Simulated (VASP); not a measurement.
## TiO2: exact exchange and RPA correlation

Wanted: where the RPA puts the energy minimum of TiO2. The scan starts from a database cell, scaled to the smallest volume of the series. The cell is of the rutile type, one of the forms listed for this formula. Left out of this account: 4 further runs (empty bands, self-consistent run and share of exact exchange: the chain at volume ratio 1.02 didn't finish; RPA: ended at its time limit). The start is a computed cell from the Materials Project.

Calculated with VASP 6.6.1; LDA, no spin polarisation; plane waves and PAW (Ti_sv_GW, O_GW), in the first sound run; inputs show where later runs differ.

## (1) The structure

It takes space group P4_2/mnm (No. 136, tetragonal). The conventional cell has a = 4.474 Å, b = 4.474 Å, c = 2.878 Å, α = 90.00°, β = 90.00°, γ = 90.00°. Nearest to Ti lie 6 O at 1.90 to 1.93 Å. O has 3 Ti at 1.90 to 1.93 Å nearest. Farther neighbours and most contacts between anions are not listed.

## (2) Orbitals, volume ratio 0.92

RPA gives no stress here, so the energy is scanned over volumes, at one cutoff and mesh. Volumes are given as ratios to a reference cell, and this first cell is that cell scaled to 0.92. Each point starts from LDA orbitals, tightly converged.

File INCAR:

```
SYSTEM = TiO2
PREC = Accurate
ENCUT = 560
EDIFF = 1E-08
NELM = 100
ISMEAR = 0
SIGMA = 0.05
LREAL = .FALSE.
ALGO = Normal
GGA = CA
NBANDS = 30
LASPH = .TRUE.
LORBIT = 11
LWAVE = .TRUE.
LCHARG = .FALSE.
KPAR = 4
```

File POSCAR:

```
TiO2
1.0
    4.4737503836      0.0000000000      0.0000000000
    0.0000000000      4.4737503836      0.0000000000
    0.0000000000      0.0000000000      2.8780980429
Ti O
2 4
Direct
    0.0000000000      0.0000000000      0.5000000000
    0.5000000000      0.5000000000      0.0000000000
    0.3043213200      0.3043213200      0.5000000000
    0.1956786800      0.8043213200      0.0000000000
    0.8043213200      0.1956786800      0.0000000000
    0.6956786800      0.6956786800      0.5000000000
```

File KPOINTS:

```
Automatic mesh
0
Gamma
3 3 5
0 0 0
```

Potentials, in the order of the species: Ti_sv_GW and O_GW (LDA family, release 64).

On the command line:

```sh
> mpirun -np 4 vasp_std
```

The program printed:

```text
[banner, memory and clock lines left out]
running    4 mpi-ranks, on    1 nodes
 distrk:  each k-point on    1 cores,    4 groups
 distr:  one band on    1 cores,    1 groups

 POSCAR found type information on POSCAR TiO
 POSCAR found :  2 types and       6 ions
 LDA part: xc-table for (Slater(with rela. corr.)+CA(PZ))
 , standard interpolation
 POSCAR, INCAR and KPOINTS ok, starting setup
 FFT: planning ... GRIDC
 FFT: planning ... GRID_SOFT
 FFT: planning ... GRID
 WAVECAR not read
 entering main loop
       N       E                     dE             d eps       ncg     rms          rms(c)
DAV:   1     0.108665958810E+04    0.10867E+04   -0.24376E+04   604   0.201E+03
DAV:   2     0.104736691877E+03   -0.98192E+03   -0.94551E+03   850   0.112E+03
DAV:   3    -0.732624258682E+02   -0.17800E+03   -0.16815E+03  1008   0.487E+02
DAV:   4    -0.846407400141E+02   -0.11378E+02   -0.11294E+02   992   0.129E+02
DAV:   5    -0.850164275507E+02   -0.37569E+00   -0.37405E+00   928   0.259E+01    0.286E+01
DAV:   6    -0.636918997678E+02    0.21325E+02   -0.10647E+02  1000   0.140E+02    0.149E+01
DAV:   7    -0.634716569746E+02    0.22024E+00   -0.10366E+01   984   0.526E+01    0.111E+01
DAV:   8    -0.633012031899E+02    0.17045E+00   -0.83063E-01  1032   0.137E+01    0.102E+00
DAV:   9    -0.632857180697E+02    0.15485E-01   -0.10279E-01   984   0.749E+00    0.126E+00
DAV:  10    -0.632846196280E+02    0.10984E-02   -0.11355E-02  1032   0.163E+00    0.921E-02
DAV:  11    -0.632845949900E+02    0.24638E-04   -0.23092E-03  1040   0.909E-01    0.107E-01
DAV:  12    -0.632844386037E+02    0.15639E-03   -0.66101E-04   952   0.563E-01    0.101E-02
DAV:  13    -0.632844433604E+02   -0.47566E-05   -0.47398E-05  1024   0.124E-01    0.102E-02
DAV:  14    -0.632844438512E+02   -0.49080E-06   -0.26732E-06  1040   0.211E-02    0.495E-03
DAV:  15    -0.632844434521E+02    0.39904E-06   -0.18117E-06  1008   0.235E-02    0.426E-04
DAV:  16    -0.632844434599E+02   -0.77625E-08   -0.96887E-08   730   0.397E-03
   1 F= -.63284443E+02 E0= -.63284443E+02  d E =-.447138E-24
 writing wavefunctions
```

Elapsed: 6 s, on 4 MPI ranks of AMD EPYC 9R45, shared host; peak memory 0.56 GiB; 22 s of CPU time.

The logs omit lines about the potential files and the build; timing stands in the text.

OUTCAR, selected parts (step 2):

```text
ion  position               nearest neighbor table
   1  0.000  0.000  0.500-   4 1.90   5 1.90   4 1.90   5 1.90   3 1.93   6 1.93
   2  0.500  0.500  0.000-   3 1.90   6 1.90   3 1.90   6 1.90   5 1.93   4 1.93
   3  0.304  0.304  0.500-   2 1.90   2 1.90   1 1.93
   4  0.196  0.804  0.000-   1 1.90   1 1.90   2 1.93
   5  0.804  0.196  0.000-   1 1.90   1 1.90   2 1.93
   6  0.696  0.696  0.500-   2 1.90   2 1.90   1 1.93

  LATTYP: Found a simple tetragonal cell.
 ALAT       =     4.4737503836
 C/A-ratio  =     0.6433300466

 Subroutine GETGRP returns: Found 16 space group operations
 (whereof  8 operations were pure point group operations)

The static configuration has the point symmetry D_2h.
 The point group associated with its full space group is D_4h.

 Found      9 irreducible k-points:

   k-points           NKPTS =      9   k-points in BZ     NKDIM =      9   number of bands    NBANDS=     30

   dimension x,y,z NGX =    36 NGY =   36 NGZ =   24
   dimension x,y,z NGXF=    72 NGYF=   72 NGZF=   48

   ENCUT  =  560.0 eV  41.16 Ry    6.42 a.u.   8.63  8.63  5.55*2*pi/ulx,y,z

   NELECT =      48.0000    total number of electrons

 k-points in reciprocal lattice and weights: Automatic mesh
   0.00000000  0.00000000  0.00000000       0.022
   0.33333333  0.00000000  0.00000000       0.089
   0.33333333  0.33333333  0.00000000       0.089
   0.00000000  0.00000000  0.20000000       0.044
   0.33333333  0.00000000  0.20000000       0.178
   0.33333333  0.33333333  0.20000000       0.178
   0.00000000  0.00000000  0.40000000       0.044
   0.33333333  0.00000000  0.40000000       0.178
   0.33333333  0.33333333  0.40000000       0.178

 average (electrostatic) potential at core
       1 -96.7933       2 -96.7933       3 -69.7702       4 -69.7702       5 -69.7702
       6 -69.7702

 E-fermi :   5.7060

 k-point     1 :       0.0000    0.0000    0.0000
  band No.  band energies     occupation
    ...
     20       3.2998      2.00000
     21       4.6671      2.00000
     22       4.8861      2.00000
     23       4.8861      2.00000
     24       5.3571      2.00000
     25       7.3200      0.00000
     26       7.6559      0.00000
     27       7.9388      0.00000
     28       8.0614      0.00000
     29       8.0615      0.00000
    ...

 k-point     2 :       0.3333    0.0000    0.0000
  band No.  band energies     occupation
    ...
     20       3.1800      2.00000
     21       3.3766      2.00000
     22       4.0268      2.00000
     23       4.3665      2.00000
     24       4.9076      2.00000
     25       7.8515      0.00000
     26       8.1338      0.00000
     27       8.4888      0.00000
     28       8.5772      0.00000
     29       8.6851      0.00000
    ...

 k-point     3 :       0.3333    0.3333    0.0000
  band No.  band energies     occupation
    ...
     20       3.3641      2.00000
     21       3.6536      2.00000
     22       3.7069      2.00000
     23       4.0890      2.00000
     24       4.6228      2.00000
     25       7.4017      0.00000
     26       7.9692      0.00000
     27       8.0817      0.00000
     28       8.5418      0.00000
     29       9.2090      0.00000
    ...

  Total        4.3009525      4.3009525      5.4366259     -0.0000000      0.0000000      0.0000000
  in kB      119.6261549    119.6261549    151.2136333     -0.0000000      0.0000000      0.0000000
  external PRESSURE =     130.1553143 kB  Pullay stress =       0.0000000 kB

  energy-cutoff  :      560.00
  volume of cell :       57.60
      direct lattice vectors                 reciprocal lattice vectors
     4.473750384  0.000000000  0.000000000     0.223526105  0.000000000  0.000000000
     0.000000000  4.473750384  0.000000000     0.000000000  0.223526105  0.000000000
     0.000000000  0.000000000  2.878098043     0.000000000  0.000000000  0.347451680

 POSITION                                       TOTAL-FORCE (eV/Angst)
 -----------------------------------------------------------------------------------
      0.00000      0.00000      1.43905         0.000000      0.000000     -0.000000
      2.23688      2.23688      0.00000         0.000000      0.000000     -0.000000
      1.36146      1.36146      1.43905        -0.216697     -0.216697     -0.000000
      0.87542      3.59833      0.00000         0.216697     -0.216697     -0.000000
      3.59833      0.87542      0.00000        -0.216697      0.216697      0.000000
      3.11229      3.11229      1.43905         0.216697      0.216697      0.000000
 -----------------------------------------------------------------------------------
    total drift:                                0.000000      0.000000      0.000000

  FREE ENERGIE OF THE ION-ELECTRON SYSTEM (eV)
  ---------------------------------------------------
  free  energy   TOTEN  =       -63.2844434599 eV

  energy  without entropy=      -63.2844434599  energy(sigma->0) =      -63.28444346

 total charge
# of ion       s       p       d       f       tot
--------------------------------------------------
    1        2.244   6.162   1.481   0.056   9.943
    2        2.244   6.162   1.481   0.056   9.943
    3        1.537   3.476   0.000   0.000   5.013
    4        1.537   3.476   0.000   0.000   5.013
    5        1.537   3.476   0.000   0.000   5.013
    6        1.537   3.476   0.000   0.000   5.013
--------------------------------------------------
tot         10.636  26.229   2.961   0.111  39.938

[... 3 further parts left out ...]
```

The gap is read on the k-mesh alone, so it is an upper bound where the band edges lie off the mesh.

A gap read on the k-mesh alone can miss the band edges.

This step gave:

* free energy (TOTEN): -63.2844 eV
* Fermi energy: 5.706 eV
* pressure: 13.02 GPa
* gap on the k-mesh: 1.963 eV
* least direct gap on the k-mesh: 1.963 eV

The printed pressure carries a basis-set error: in the mean of the scan, the starting functional's lies 0.9 GPa under the slope of its energy curve.

## (3) Exact exchange, volume ratio 0.92

This step: Hartree-Fock energy on LDA orbitals, no spin polarisation; plane waves and PAW (Ti_sv_GW, O_GW) (VASP 6.6.1).

The Hartree-Fock energy is evaluated once on these orbitals (ALGO = Eigenval, NELM = 1), without letting them relax. It uses the mesh of the correlation step, and the total energy is their sum.

File INCAR:

```
SYSTEM = TiO2
PREC = Accurate
ENCUT = 560
ISMEAR = 0
SIGMA = 0.05
LREAL = .FALSE.
GGA = CA
NBANDS = 30
LASPH = .TRUE.
ALGO = Eigenval
NELM = 1
LHFCALC = .TRUE.
AEXX = 1
ALDAC = 0
AGGAC = 0
PRECFOCK = Normal
LWAVE = .FALSE.
LCHARG = .FALSE.
```

POSCAR is that of step 2.

KPOINTS is that of step 2.

The WAVECAR or CHGCAR of an earlier step is read.

On the command line:

```sh
> mpirun -np 4 vasp_std
```

The program printed:

```text
[banner, memory and clock lines left out]
running    4 mpi-ranks, on    1 nodes
 distrk:  each k-point on    4 cores,    1 groups
 distr:  one band on    1 cores,    4 groups

 POSCAR found type information on POSCAR TiO
 POSCAR found :  2 types and       6 ions
 LDA part: xc-table for (Slater(with rela. corr.)+CA(PZ))
 , standard interpolation
|                                                                             |
|           W    W    AA    RRRRR   N    N  II  N    N   GGGG   !!!           |
|           W    W   A  A   R    R  NN   N  II  NN   N  G    G  !!!           |
|           W    W  A    A  R    R  N N  N  II  N N  N  G       !!!           |
|           W WW W  AAAAAA  RRRRR   N  N N  II  N  N N  G  GGG   !            |
|           WW  WW  A    A  R   R   N   NN  II  N   NN  G    G                |
|           W    W  A    A  R    R  N    N  II  N    N   GGGG   !!!           |
|                                                                             |
|     The number of bands has been changed from the values supplied in        |
|     The orbitals not found in the WAVECAR file will be initialized with     |
|     random numbers, which is usually adequate. For correlated               |
|     calculations, however, you should redo the groundstate calculation.     |
|     I found NBANDS = 30. Now, NBANDS = 32.                                  |
|                                                                             |

 found WAVECAR, reading the header
  number of bands has changed, file:    30 present:    32
  trying to continue reading WAVECAR, but it might fail
 POSCAR, INCAR and KPOINTS ok, starting setup
 FFT: planning ... GRIDC
 FFT: planning ... GRID_SOFT
 FFT: planning ... GRID
 reading WAVECAR
 random initialization beyond band           30
 the WAVECAR file was read successfully
 initial charge from wavefunction
 entering main loop
       N       E                     dE             d eps       ncg     rms          rms(c)
EIG:   1    -0.115601162926E+03   -0.11560E+03    0.00000E+00     0   0.000E+00
   1 F= -.11560116E+03 E0= -.11560116E+03  d E =-.815031E-24
```

Run time: 77 s. Hardware: 4 MPI ranks; peak memory 0.47 GiB.

Parts of OUTCAR (step 3):

```text
 Found      9 irreducible k-points:

   k-points           NKPTS =      9   k-points in BZ     NKDIM =     45   number of bands    NBANDS=     32

   NELECT =      48.0000    total number of electrons

  exchange ACFDT corr.  =         0.00000000  see jH, gK, PRB 81, 115126

 E-fermi :   5.7039

 k-point     1 :       0.0000    0.0000    0.0000
  band No.  band energies     occupation
    ...
     20      -1.9286      2.00000
     21       0.0311      2.00000
     22       0.3738      2.00000
     23       0.3738      2.00000
     24       0.7564      2.00000
     25      15.8999      0.00000
     26      15.8330      0.00000
     27      16.7876      0.00000
     28      17.1815      0.00000
     29      17.1828      0.00000
    ...

 k-point     2 :       0.3333    0.0000    0.0000
  band No.  band energies     occupation
    ...
     20      -1.3802      2.00000
     21      -1.4269      2.00000
     22      -0.3334      2.00000
     23      -0.3391      2.00000
     24       0.1199      2.00000
     25      16.2380      0.00000
     26      16.4307      0.00000
     27      17.5984      0.00000
     28      17.5756      0.00000
     29      17.4939      0.00000
    ...

 POSITION                                       TOTAL-FORCE (eV/Angst)
 -----------------------------------------------------------------------------------
      0.00000      0.00000      1.43905         0.000000      0.000000     -0.000000
      2.23688      2.23688      0.00000         0.000000      0.000000     -0.000000
      1.36146      1.36146      1.43905         0.229186      0.229186      0.000000
      0.87542      3.59833      0.00000        -0.229186      0.229186     -0.000000
      3.59833      0.87542      0.00000         0.229186     -0.229186      0.000000
      3.11229      3.11229      1.43905        -0.229186     -0.229186     -0.000000
 -----------------------------------------------------------------------------------
    total drift:                                0.000003     -0.000001     -0.000001

  FREE ENERGIE OF THE ION-ELECTRON SYSTEM (eV)
  ---------------------------------------------------
  free  energy   TOTEN  =      -115.6011629264 eV

  energy  without entropy=     -115.6011629264  energy(sigma->0) =     -115.60116293

[... 8 parts as in an earlier step ...]

[... 5 further parts left out ...]
```

The k-mesh is coarse for unscreened exact exchange, which converges slowly with it.

Numbers from this step:

```
free energy (TOTEN) : -115.6012 eV
```

The Hartree-Fock energy on these orbitals is -19.2669 eV an atom.

## (4) Empty bands, volume ratio 0.92

This step: LDA, no spin polarisation; plane waves and PAW (Ti_sv_GW, O_GW) (VASP 6.6.1).

The next step needs empty bands that the ground-state run didn't converge, so the Hamiltonian is diagonalised exactly for NBANDS bands, in a single step. LOPTICS writes the k-derivatives of the orbitals (WAVEDER), which give the long-wavelength limit of the screening.

File INCAR:

```
SYSTEM = TiO2
PREC = Accurate
ENCUT = 560
ISMEAR = 0
SIGMA = 0.05
LREAL = .FALSE.
GGA = CA
NBANDS = 1200
LASPH = .TRUE.
ALGO = Exact
NELM = 1
LWAVE = .TRUE.
LCHARG = .FALSE.
LOPTICS = .TRUE.
NEDOS = 1000
CSHIFT = 0.1
```

POSCAR is that of step 3.

KPOINTS is that of step 3.

On the command line:

```sh
> mpirun -np 4 vasp_std
```

The program printed:

```text
[banner, memory and clock lines left out]
running    4 mpi-ranks, on    1 nodes
 distrk:  each k-point on    4 cores,    1 groups
 distr:  one band on    1 cores,    4 groups

 POSCAR found type information on POSCAR TiO
 POSCAR found :  2 types and       6 ions
 LDA part: xc-table for (Slater(with rela. corr.)+CA(PZ))
 , standard interpolation
 found WAVECAR, reading the header
  number of bands has changed, file:    30 present:  1200
  trying to continue reading WAVECAR, but it might fail
 POSCAR, INCAR and KPOINTS ok, starting setup
 FFT: planning ... GRIDC
 FFT: planning ... GRID_SOFT
 FFT: planning ... GRID
 reading WAVECAR
 random initialization beyond band           30
 the WAVECAR file was read successfully
 initial charge from wavefunction
 entering main loop
       N       E                     dE             d eps       ncg     rms          rms(c)
DIA:   1    -0.632844434617E+02   -0.63284E+02    0.00000E+00     0   0.000E+00
   1 F= -.63284443E+02 E0= -.63284443E+02  d E =-.857753E-53
 writing wavefunctions
 optical routines
 imaginary and real dielectric function
 recalculating local potential from charge density
 direction            1
 direction            2
 direction            3
```

Run time: 27 s. Hardware: 4 MPI ranks; peak memory 1.3 GiB.

Parts of OUTCAR (step 4):

```text
 Found      9 irreducible k-points:

   k-points           NKPTS =      9   k-points in BZ     NKDIM =      9   number of bands    NBANDS=   1200

   NELECT =      48.0000    total number of electrons

 E-fermi :   5.8929

 k-point     1 :       0.0000    0.0000    0.0000
  band No.  band energies     occupation
    ...
     20       3.2998      2.00000
     21       4.6671      2.00000
     22       4.8861      2.00000
     23       4.8861      2.00000
     24       5.3571      2.00000
     25       7.3200      0.00000
     26       7.6559      0.00000
     27       7.9388      0.00000
     28       8.0614      0.00000
     29       8.0614      0.00000
    ...

 k-point     3 :       0.3333    0.3333    0.0000
  band No.  band energies     occupation
    ...
     20       3.3641      2.00000
     21       3.6536      2.00000
     22       3.7069      2.00000
     23       4.0890      2.00000
     24       4.6228      2.00000
     25       7.4017      0.00000
     26       7.9692      0.00000
     27       8.0817      0.00000
     28       8.5419      0.00000
     29       9.2090      0.00000
    ...

  Total        4.3011326      4.3011326      5.4367453     -0.0000000      0.0000000      0.0000000
  in kB      119.6311647    119.6311647    151.2169551     -0.0000000      0.0000000      0.0000000
  external PRESSURE =     130.1597615 kB  Pullay stress =       0.0000000 kB

 POSITION                                       TOTAL-FORCE (eV/Angst)
 -----------------------------------------------------------------------------------
      0.00000      0.00000      1.43905        -0.000000      0.000000      0.000000
      2.23688      2.23688      0.00000        -0.000000      0.000000      0.000000
      1.36146      1.36146      1.43905        -0.216684     -0.216684     -0.000000
      0.87542      3.59833      0.00000         0.216684     -0.216684      0.000000
      3.59833      0.87542      0.00000        -0.216684      0.216684      0.000000
      3.11229      3.11229      1.43905         0.216684      0.216684      0.000000
 -----------------------------------------------------------------------------------
    total drift:                                0.000000      0.000000      0.000000

  FREE ENERGIE OF THE ION-ELECTRON SYSTEM (eV)
  ---------------------------------------------------
  free  energy   TOTEN  =       -63.2844434617 eV

  energy  without entropy=      -63.2844434617  energy(sigma->0) =      -63.28444346

 plasma frequency squared (from intraband transitions) (eV^2)
  --------------------------------------------------------------------------------------
       0.000      -0.000       0.000
       0.000       0.000       0.000
       0.000       0.000       0.000

[... 10 parts as in an earlier step ...]

[... 3 further parts left out ...]
```

WAVECAR now holds 1200 bands for 48 electrons. Its independent-particle dielectric tensor has xx, yy, zz = 7.9, 7.9, 9.1 on this mesh, which isn't tested for convergence in mesh or bands and lacks local fields.

(Continued in part 2 of 5.)

[Lines on the potential files, build, host, timing and source positions are cut from VASP's logs without a mark.]

[Logs are printed without paths, hosts, clocks, repeated set-up lines and the standing remarks that a program may print on its own settings, such as how far it seeks lower states.]

[Hosts, paths, dates, database ids (printed as entryN), source tags and the programs' standing remarks are cut or masked in the printed files.]

[Pressures printed for these runs are not shown converged in the cutoff: they can be off by several GPa and have the wrong sign.]
